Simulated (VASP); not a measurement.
Output of a VASP run:

OSZICAR:
```
...
DAV:   4    -0.273627145502E+03    0.30420E-04   -0.17648E-04  1690   0.706E-02    0.177E-02
DAV:   5    -0.273627150754E+03   -0.52526E-05   -0.55579E-05  1412   0.296E-02
  15 F= -.27362715E+03 E0= -.27362715E+03  d E =-.603582E-02
       N       E                     dE             d eps       ncg     rms          rms(c)
DAV:   1    -0.273627159864E+03   -0.14362E-04   -0.36844E-02  1458   0.746E-01    0.404E-02
DAV:   2    -0.273627223547E+03   -0.63683E-04   -0.73881E-04  1756   0.961E-02    0.233E-02
DAV:   3    -0.273627218887E+03    0.46594E-05   -0.19713E-05  1219   0.230E-02    0.146E-02
DAV:   4    -0.273627217579E+03    0.13088E-05   -0.13914E-05  1120   0.194E-02
  16 F= -.27362722E+03 E0= -.27362722E+03  d E =-.610264E-02
       N       E                     dE             d eps       ncg     rms          rms(c)
DAV:   1    -0.273628821167E+03   -0.16023E-02   -0.73417E-01  1458   0.338E+00    0.182E-01
DAV:   2    -0.273629984529E+03   -0.11634E-02   -0.14990E-02  1756   0.448E-01    0.115E-01
DAV:   3    -0.273629820638E+03    0.16389E-03   -0.40838E-04  1764   0.106E-01    0.727E-02
DAV:   4    -0.273629763323E+03    0.57316E-04   -0.43260E-04  1666   0.100E-01    0.216E-02
DAV:   5    -0.273629768099E+03   -0.47767E-05   -0.92619E-05  1660   0.412E-02
  17 F= -.27362977E+03 E0= -.27362977E+03  d E =-.255052E-02
       N       E                     dE             d eps       ncg     rms          rms(c)
DAV:   1    -0.273629788838E+03   -0.25516E-04   -0.14291E-02  1480   0.471E-01    0.307E-02
DAV:   2    -0.273629815205E+03   -0.26367E-04   -0.32082E-04  1756   0.655E-02    0.160E-02
DAV:   3    -0.273629813978E+03    0.12277E-05   -0.94831E-06  1100   0.160E-02    0.909E-03
DAV:   4    -0.273629814880E+03   -0.90261E-06   -0.76945E-06  1042   0.124E-02
  18 F= -.27362981E+03 E0= -.27362981E+03  d E =-.259730E-02
       N       E                     dE             d eps       ncg     rms          rms(c)
DAV:   1    -0.273630359045E+03   -0.54507E-03   -0.17271E-01  1458   0.165E+00    0.863E-02
DAV:   2    -0.273630613982E+03   -0.25494E-03   -0.31375E-03  1772   0.205E-01    0.534E-02
DAV:   3    -0.273630585353E+03    0.28629E-04   -0.85814E-05  1708   0.431E-02    0.323E-02
DAV:   4    -0.273630577575E+03    0.77780E-05   -0.67938E-05  1658   0.380E-02
  19 F= -.27363058E+03 E0= -.27363058E+03  d E =-.762695E-03
       N       E                     dE             d eps       ncg     rms          rms(c)
DAV:   1    -0.273630577875E+03    0.74778E-05   -0.30443E-04  1614   0.710E-02    0.619E-03
DAV:   2    -0.273630578623E+03   -0.74767E-06   -0.61486E-06  1060   0.109E-02    0.387E-03
DAV:   3    -0.273630579415E+03   -0.79156E-06   -0.15178E-06  1048   0.576E-03    0.141E-03
DAV:   4    -0.273630580090E+03   -0.67529E-06   -0.36725E-07  1024   0.262E-03
  20 F= -.27363058E+03 E0= -.27363058E+03  d E =-.765210E-03
       N       E                     dE             d eps       ncg     rms          rms(c)
DAV:   1    -0.273630785770E+03   -0.20636E-03   -0.45034E-02  1459   0.844E-01    0.435E-02
DAV:   2    -0.273630841752E+03   -0.55982E-04   -0.80496E-04  1740   0.104E-01    0.271E-02
DAV:   3    -0.273630833582E+03    0.81699E-05   -0.23009E-05  1212   0.228E-02    0.169E-02
DAV:   4    -0.273630831190E+03    0.23923E-05   -0.19051E-05  1068   0.214E-02
  21 F= -.27363083E+03 E0= -.27363083E+03  d E =-.251100E-03
```

### OUTCAR
```
------------------------ aborting loop because EDIFF is reached ----------------------------------------
  FORCE on cell =-STRESS in cart. coord.  units (eV):
  Direction    XX          YY          ZZ          XY          YZ          ZX
  --------------------------------------------------------------------------------------
  Total       -0.2451434      4.6572218     -2.1251332      0.0000000      0.0000000      0.0000000
  in kB       -0.8318307     15.8030740     -7.2110881      0.0000000      0.0000000      0.0000000
  external PRESSURE =       2.5867184 kB  Pullay stress =       0.0000000 kB
  volume of cell :      472.17
      direct lattice vectors                 reciprocal lattice vectors
     4.225390968  0.000000000  0.000000000     0.236664490  0.000000000  0.000000000
     0.000000000  4.425523719  0.000000000     0.000000000  0.225961957  0.000000000
     0.000000000  0.000000000 25.250173255     0.000000000  0.000000000  0.039603689
 POSITION                                       TOTAL-FORCE (eV/Angst)
 -----------------------------------------------------------------------------------
      0.10196      3.89290     16.88524         0.005094      0.005772     -0.000739
      2.21465      2.74538     16.88524         0.005094     -0.005772     -0.000739
      4.21920      1.83596     15.87526         0.002249      0.007708     -0.004045
      2.10650      0.37680     15.87526         0.002249     -0.007708     -0.004045
      0.00267      4.05294     14.53228         0.006636      0.000291      0.004435
      2.11536      2.58534     14.53228         0.006636     -0.000291      0.004435
      4.22376      1.84379     13.26689         0.006109      0.008214      0.001239
      2.11106      0.36897     13.26689         0.006109     -0.008214      0.001239
      4.22376      4.05655     11.98328         0.006109      0.008214     -0.001239
      2.11106      2.58173     11.98328         0.006109     -0.008214     -0.001239
      0.00267      1.84018     10.71789         0.006636      0.000291     -0.004435
      2.11536      0.37258     10.71789         0.006636     -0.000291     -0.004435
      4.21920      4.04873      9.37491         0.002249      0.007708      0.004045
      2.10650      2.58956      9.37491         0.002249     -0.007708      0.004045
      0.10196      1.68014      8.36493         0.005094      0.005772      0.000739
      2.21465      0.53262      8.36493         0.005094     -0.005772      0.000739
      1.50545      4.00324     17.05624        -0.014615      0.009055     -0.006626
      3.61814      2.63504     17.05624        -0.014615     -0.009055     -0.006626
      1.57176      1.82974     15.85891        -0.006399     -0.008027      0.000373
      3.68446      0.38302     15.85891        -0.006399      0.008027      0.000373
      1.58285      4.06131     14.53701        -0.002890      0.002297      0.004830
      3.69555      2.57698     14.53701        -0.002890     -0.002297      0.004830
      1.58123      1.84364     13.26817         0.003817     -0.005579      0.009208
      3.69392      0.36912     13.26817         0.003817      0.005579      0.009208
      1.58123      4.05640     11.98201         0.003817     -0.005579     -0.009208
      3.69392      2.58188     11.98201         0.003817      0.005579     -0.009208
      1.58285      1.84855     10.71316        -0.002890      0.002297     -0.004830
      3.69555      0.36421     10.71316        -0.002890     -0.002297     -0.004830
      1.57176      4.04250      9.39126        -0.006399     -0.008027     -0.000373
      3.68446      2.59578      9.39126        -0.006399      0.008027     -0.000373
      1.50545      1.79048      8.19393        -0.014615      0.009055      0.006626
      3.61814      0.42228      8.19393        -0.014615     -0.009055      0.006626
 -----------------------------------------------------------------------------------
    total drift:                                0.017837      0.000000     -0.000011
  FREE ENERGIE OF THE ION-ELECTRON SYSTEM (eV)
  ---------------------------------------------------
  free  energy   TOTEN  =      -273.6308311899 eV

  energy  without entropy=     -273.6308311899  energy(sigma->0) =     -273.63083119

 reached required accuracy - stopping structural energy minimisation
```
(Selected blocks of OUTCAR.)

File POSCAR:
```
BN(110) slab
1
    4.2253909679     0.0000000000     0.0000000000
    0.0000000000     4.4255237191     0.0000000000
    0.0000000000     0.0000000000    25.2501732553
B N
16 16
Direct
  0.0000000000   0.9166670000   0.6770830000
  0.5000000000   0.5833330000   0.6770830000
  0.0000000000   0.4166670000   0.6264880000
  0.5000000000   0.0833330000   0.6264880000
  0.0000000000   0.9166670000   0.5758930000
  0.5000000000   0.5833330000   0.5758930000
  0.0000000000   0.4166670000   0.5252980000
  0.5000000000   0.0833330000   0.5252980000
  0.0000000000   0.9166670000   0.4747020000
  0.5000000000   0.5833330000   0.4747020000
  0.0000000000   0.4166670000   0.4241070000
  0.5000000000   0.0833330000   0.4241070000
  0.0000000000   0.9166670000   0.3735120000
  0.5000000000   0.5833330000   0.3735120000
  0.0000000000   0.4166670000   0.3229170000
  0.5000000000   0.0833330000   0.3229170000
  0.3750000000   0.9166670000   0.6770830000
  0.8750000000   0.5833330000   0.6770830000
  0.3750000000   0.4166670000   0.6264880000
  0.8750000000   0.0833330000   0.6264880000
  0.3750000000   0.9166670000   0.5758930000
  0.8750000000   0.5833330000   0.5758930000
  0.3750000000   0.4166670000   0.5252980000
  0.8750000000   0.0833330000   0.5252980000
  0.3750000000   0.9166670000   0.4747020000
  0.8750000000   0.5833330000   0.4747020000
  0.3750000000   0.4166670000   0.4241070000
  0.8750000000   0.0833330000   0.4241070000
  0.3750000000   0.9166670000   0.3735120000
  0.8750000000   0.5833330000   0.3735120000
  0.3750000000   0.4166670000   0.3229170000
  0.8750000000   0.0833330000   0.3229170000
```

Problem. Write an INCAR and KPOINTS that could have produced this output.

Solution. Several could match; the one computed here: the input of the run itself, PBE GGA, plane waves, VASP's PBE PAW potentials (set 64).

INCAR:
```
! general
SYSTEM=BN(110) slab
PREC  =Normal
ENCUT =450
LREAL =Auto
LASPH =T

! electronic loop
EDIFF =1E-5
NELM  =100
NELMIN=4
ALGO  =Normal

! smearing
ISMEAR=0
SIGMA =0.05

! functional
GGA   =PE

! ions
IBRION=2
NSW   =50
ISIF  =2
EDIFFG=-0.03

! output
LWAVE =T
LCHARG=F

! other
LDIPOL=T
IDIPOL=3
DIPOL =0.5 0.5 0.5
```

File KPOINTS:
```
Automatic mesh
0
Gamma
5 5 1
0 0 0
```

POTCAR, in this order: B N (PBE.64 set). Program: vasp_std.

At this cut-off the stress carries a Pulay error, which pulls relaxed volumes low.

The cell is a thin slab with vacuum, built from BN (wurtzite, a metastable high-pressure form): (110) face.
